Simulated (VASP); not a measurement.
# AlIr (Fm-3m) in VASP: relaxation of cell and atoms with PBE

Aim: the relaxation of cell and atoms of AlIr with PBE.

Everything below comes from runs of VASP 6.6.1. Logs are shortened: lines on timing, memory, paths and dates and some standing lists are left out, and cuts for length are marked.

**1. The cell of the first run**

Symmetry: Fm-3m, No. 225, cubic system. Conventional cell: a = 4.589 Å, b = 4.589 Å, c = 4.589 Å, α = 90.00°, β = 90.00°, γ = 90.00°. Al (site symmetry m-3m) has 6 Ir at 2.29 Å within 3.0 Å. Ir (site symmetry m-3m) has 6 Al at 2.29 Å within 3.0 Å.

The cell was generated, and may not be a known phase.

**2. Relaxation of cell and atoms, PBE**

File INCAR:

```
PREC = Accurate ; ENCUT = 500
EDIFF = 1E-7 ; ISMEAR = 0
SIGMA = 0.1 ; LREAL = False
LASPH = True ; NELM = 120
ALGO = Normal ; ISIF = 3
LWAVE = False ; LCHARG = False
GGA = PE ; IBRION = 2
NSW = 90 ; EDIFFG = -0.04
GGA_COMPAT = False ; NELMIN = 4
```

File KPOINTS:

```
regular mesh
0
Gamma
  6 6 6
```

File POSCAR:

```
AlIr
1.0
    0.0000000000      2.2942913000      2.2942913000
    2.2942913000      0.0000000000      2.2942913000
    2.2942913000      2.2942913000      0.0000000000
Al Ir
1 1
Direct
    0.5000000000      0.5000000000      0.5000000000
    0.0000000000      0.0000000000      0.0000000000
```

Potentials or basis: VASP PAW PBE potentials, release 64 (Al, Ir).

The run is started by

```console
$ cat potpaw_PBE.64/Al/POTCAR potpaw_PBE.64/Ir/POTCAR > POTCAR
$ mpirun -np 1 vasp_std > vasp.out
```

OUTCAR:

```text
PREC = Accurate
   ENCUT = 500
   EDIFF = 1E-7
   ISMEAR = 0
   LREAL = False
   LASPH = True
   NELM = 120
   ISIF = 3
   GGA = PE
   IBRION = 2
   NSW = 90
   EDIFFG = -0.04
   NELMIN = 4

 ion  position               nearest neighbor table
   1  0.500  0.500  0.500-   2 2.29   2 2.29   2 2.29   2 2.29   2 2.29   2 2.29
   2  0.000  0.000  0.000-   1 2.29   1 2.29   1 2.29   1 2.29   1 2.29   1 2.29

  LATTYP: Found a face centered cubic cell.
 ALAT       =     4.5885826000

  Lattice vectors:

 A1 = (   0.0000000000,   2.2942913000,   2.2942913000)
 A2 = (   2.2942913000,   0.0000000000,   2.2942913000)
 A3 = (   2.2942913000,   2.2942913000,   0.0000000000)

Analysis of symmetry for initial positions (statically):
=====================================================================
 Subroutine PRICEL returns:
 Original cell was already a primitive cell.

 Routine SETGRP: Setting up the symmetry group for a
 face centered cubic supercell.

 Subroutine GETGRP returns: Found 48 space group operations
 (whereof 48 operations were pure point group operations)
 out of a pool of 48 trial point group operations.

The static configuration has the point symmetry O_h .

Analysis of symmetry for dynamics (positions and initial velocities):
=====================================================================
 Subroutine PRICEL returns:
 Original cell was already a primitive cell.

 Routine SETGRP: Setting up the symmetry group for a
 face centered cubic supercell.

 Subroutine GETGRP returns: Found 48 space group operations
 (whereof 48 operations were pure point group operations)
 out of a pool of 48 trial point group operations.

The dynamic configuration has the point symmetry O_h .

 Subroutine INISYM returns: Found 48 space group operations
 (whereof 48 operations are pure point group operations),
 and found     1 'primitive' translations

----------------------------------------------------------------------------------------

                                     Primitive cell

  volume of cell :      24.1533

  direct lattice vectors                    reciprocal lattice vectors
     0.000000000  2.294291300  2.294291300    -0.217932222  0.217932222  0.217932222
     2.294291300  0.000000000  2.294291300     0.217932222 -0.217932222  0.217932222
     2.294291300  2.294291300  0.000000000     0.217932222  0.217932222 -0.217932222

  length of vectors
     3.244617872  3.244617872  3.244617872     0.377469680  0.377469680  0.377469680
[... 32 lines left out ...]
 ===========================================

 Found     16 irreducible k-points:

 Following reciprocal coordinates:
            Coordinates               Weight
  0.000000  0.000000  0.000000      1.000000
  0.166667  0.000000  0.000000      8.000000
  0.333333  0.000000  0.000000      8.000000
  0.500000  0.000000  0.000000      4.000000
  0.166667  0.166667  0.000000      6.000000
  0.333333  0.166667  0.000000     24.000000
[... 8 lines left out ...]
 -0.333333  0.333333  0.166667     24.000000
 -0.333333  0.500000  0.166667     12.000000
   k-points           NKPTS =     16   k-points in BZ     NKDIM =     16   number of bands    NBANDS=     10
   number of dos      NEDOS =    301   number of ions     NIONS =      2
   total plane-waves  NPLWV =  13824
   dimension x,y,z NGX =    24 NGY =   24 NGZ =   24
   dimension x,y,z NGXF=    48 NGYF=   48 NGZF=   48
   ions per type =               1   1
   NGX,Y,Z   is equivalent  to a cutoff of  12.30, 12.30, 12.30 a.u.
   NGXF,Y,Z  is equivalent  to a cutoff of  24.59, 24.59, 24.59 a.u.
 SYSTEM =  unknown system
   PREC   = accura    normal or accurate (medium, high low for compatibility)
   ISTART =      0    job   : 0-new  1-cont  2-samecut
   ICHARG =      2    charge: 1-file 2-atom 10-const
   ISPIN  =      1    spin polarized calculation?
   LNONCOLLINEAR =      F non collinear calculations
   LSORBIT =      F    spin-orbit coupling
   LASPH  =      T    aspherical Exc in radial PAW
   ENCUT  =  500.0 eV  36.75 Ry    6.06 a.u.   5.92  5.92  5.92*2*pi/ulx,y,z
   NELM   =    120;   NELMIN=  4; NELMDL= -5     # of ELM steps
   EDIFF  = 0.1E-06   stopping-criterion for ELM
   LREAL  =      F    real-space projection
   EDIFFG = -.4E-01   stopping-criterion for IOM
   NSW    =     90    number of steps for IOM
   IBRION =      2    ionic relax: 0-MD 1-quasi-New 2-CG
   NFREE  =      1    steps in history (QN), initial steepest desc. (CG)
   ISIF   =      3    stress and relaxation
   ISYM   =      2    0-nonsym 1-usesym 2-fastsym
   POTIM  = 0.5000    time-step for ionic-motion
   TEBEG  =    0.0;   TEEND  =   0.0 temperature during run
   PSTRESS=    0.0 pullay stress
   NELECT =      12.0000    total number of electrons
   NUPDOWN=      -1.0000    fix difference up-down
   EMIN   =  10.00;   EMAX   =-10.00  energy-range for DOS
   EFERMI =   0.00;   METHOD = LEGACY
   ISMEAR =     0;   SIGMA  =   0.10  broadening in eV -4-tet -1-fermi 0-gaus
   EFERMI_NEDOS =   21; number of points for ismear=-14 and -15
   IALGO  =     38    algorithm
   IMIX   =      4    mixing-type and parameters
     AMIX     =   0.40;   BMIX     =  1.00
     AMIX_MAG =   1.60;   BMIX_MAG =  1.00
  volume/ion in A,a.u.               =      12.08        81.50
  Fermi-wavevector in a.u.,A,eV,Ry     =   1.296612  2.450241 22.874150  1.681203
  Thomas-Fermi vector in A             =   2.428057
   LORBIT       =      0    0 simple, 1 ext, 2 COOP (PROOUT), +10 PAW based schemes
   GGA     = PE    functional components
   LHFCALC =     F    Hartree Fock is set to
   AEXX    =    0.0000 exact exchange contribution
   IVDW    =     0    specifies the selected vdW correction
   LEPSILON=     F    determine dielectric tensor
   LRPA    =     F    only Hartree local field effects (RPA)
 conjugate gradient relaxation of ions
 non-spin polarized calculation
 Gauss-broadening in eV      SIGMA  =   0.10
  energy-cutoff  :      500.00
  volume of cell :       24.15
 maximum number of plane-waves:       624
   NGX = 11   NGY = 11   NGZ = 11

--------------------------------------- Ionic step        1  -------------------------------------------

 number of electron      12.0000001 magnetization

 Free energy of the ion-electron system (eV)
  ---------------------------------------------------
  ext. energy  EPLUGINS =         0.00000000
  ---------------------------------------------------
  free energy    TOTEN  =       -11.02035711 eV

  energy without entropy =      -11.02035687  energy(sigma->0) =      -11.02035699

 E-fermi :  11.6175     XC(G=0): -13.0667

 val. band max:       11.2969605415   @ k =  -0.3333   0.5000   0.1667
 cond. band min:      11.9502284234   @ k =   0.5000   0.1667   0.0000
 fundamental gap:      0.6532678819
 Fermi energy:        11.6174524102
[... 564 lines left out ...]
--------------------------------------- Ionic step        5  -------------------------------------------

 number of electron      12.0000002 magnetization

 Free energy of the ion-electron system (eV)
  ---------------------------------------------------
  ext. energy  EPLUGINS =         0.00000000
  ---------------------------------------------------
  free energy    TOTEN  =       -12.67029319 eV

  energy without entropy =      -12.67010783  energy(sigma->0) =      -12.67020051

 E-fermi :   7.3655     XC(G=0): -11.6076

 val. band max:        7.1543681107   @ k =  -0.3333   0.3333   0.1667
 cond. band min:       7.5715658732   @ k =   0.5000   0.1667   0.0000
 fundamental gap:      0.4171977625
 Fermi energy:         7.3655324723
[... 235 lines left out ...]
  FREE ENERGIE OF THE ION-ELECTRON SYSTEM (eV)
  ---------------------------------------------------
  free  energy   TOTEN  =       -12.6702931932 eV

  energy  without entropy=      -12.6701078288  energy(sigma->0) =      -12.67020051

 reached required accuracy - stopping structural energy minimisation
```

CONTCAR:

```text
AlIr
   1.00000000000000
    -0.0000000000000000    2.5264866118099301    2.5264866118099301
     2.5264866118099301   -0.0000000000000000    2.5264866118099301
     2.5264866118099301    2.5264866118099301    0.0000000000000000
  Al              Ir
     1     1
Direct
     0.5000000000000000    0.5000000000000000    0.5000000000000000
     0.0000000000000000    0.0000000000000000    0.0000000000000000

  0.00000000E+00  0.00000000E+00  0.00000000E+00
  0.00000000E+00  0.00000000E+00  0.00000000E+00
```

Wall time 20 s (1 thread of Intel Xeon 8481C, shared host); peak memory 0.14 GiB.

What came out:

```
Free energy                           : -12.6703 eV
Relaxed volume                        : 16.13 Å³/atom
Relaxed cell                          : a = 3.573 Å, b = 3.573 Å, c = 3.573 Å, α = 60.00°, β = 60.00°, γ = 60.00°
Space group after relaxing (to 0.1 Å) : Fm-3m (No. 225)
Pressure after relaxing               : 0.0 GPa
Band gap on the k mesh                : 0.42 eV (least direct gap 0.59 eV)
```

Final structure:
```
Al Ir
1.0
     0.00000    2.52649    2.52649
     2.52649    0.00000    2.52649
     2.52649    2.52649    0.00000
Al Ir
1 1
Cartesian
  2.5265 2.5265 2.5265
  0.0000 0.0000 0.0000
```

Caveat: the volume moved by over 15 % at a fixed basis, so the end points are rough; spin-orbit coupling is left out, which moves the levels of the heavy elements. A k mesh can miss the band edges.
